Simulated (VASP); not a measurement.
OSZICAR of a VASP run on Mg₂Sn (antifluorite):

OSZICAR:
```
       N       E                     dE             d eps       ncg     rms          rms(c)
DAV:   1     0.852399493853E+02    0.85240E+02   -0.86211E+03   754   0.141E+03
DAV:   2    -0.101297460193E+01   -0.86253E+02   -0.84573E+02   774   0.302E+02
DAV:   3    -0.755299880311E+01   -0.65400E+01   -0.63628E+01   969   0.825E+01
DAV:   4    -0.771606939886E+01   -0.16307E+00   -0.16301E+00   883   0.143E+01
DAV:   5    -0.772236724637E+01   -0.62978E-02   -0.62977E-02  1023   0.260E+00    0.313E+00
DAV:   6    -0.748076753252E+01    0.24160E+00   -0.28671E-01   909   0.241E+00    0.174E+00
DAV:   7    -0.741940912918E+01    0.61358E-01   -0.21690E-01   929   0.309E+00    0.476E-01
DAV:   8    -0.742081493184E+01   -0.14058E-02   -0.15639E-02   889   0.171E+00    0.166E-01
DAV:   9    -0.742104209963E+01   -0.22717E-03   -0.13543E-03   934   0.496E-01    0.357E-02
DAV:  10    -0.742104052364E+01    0.15760E-05   -0.12454E-04   845   0.767E-02    0.153E-02
DAV:  11    -0.742105821703E+01   -0.17693E-04   -0.48056E-05   814   0.670E-02    0.104E-02
DAV:  12    -0.742105831770E+01   -0.10066E-06   -0.15252E-06   957   0.159E-02    0.758E-03
DAV:  13    -0.742105845461E+01   -0.13691E-06   -0.10402E-06   854   0.122E-02    0.677E-04
DAV:  14    -0.742105847271E+01   -0.18099E-07   -0.46416E-08   522   0.257E-03
   1 F= -.80481649E+01 E0= -.80482186E+01  d E =0.161130E-03
```

Q: Which electronic solver shows in the log?

A: It is blocked Davidson (ALGO = Normal, or the opening steps of other solvers). The INCAR had ALGO = Normal.

Q: Can the final energy be trusted as converged?

A: The run converged. It stopped with EDIFF = 1E-7, NELM = 100 (PBE GGA with D3 dispersion (zero damping), plane waves, VASP's PBE PAW potentials (set 64)).

The compound is Mg2Sn in the antifluorite structure. This cell is one point of a volume scan, at 1.06 of the reference volume.
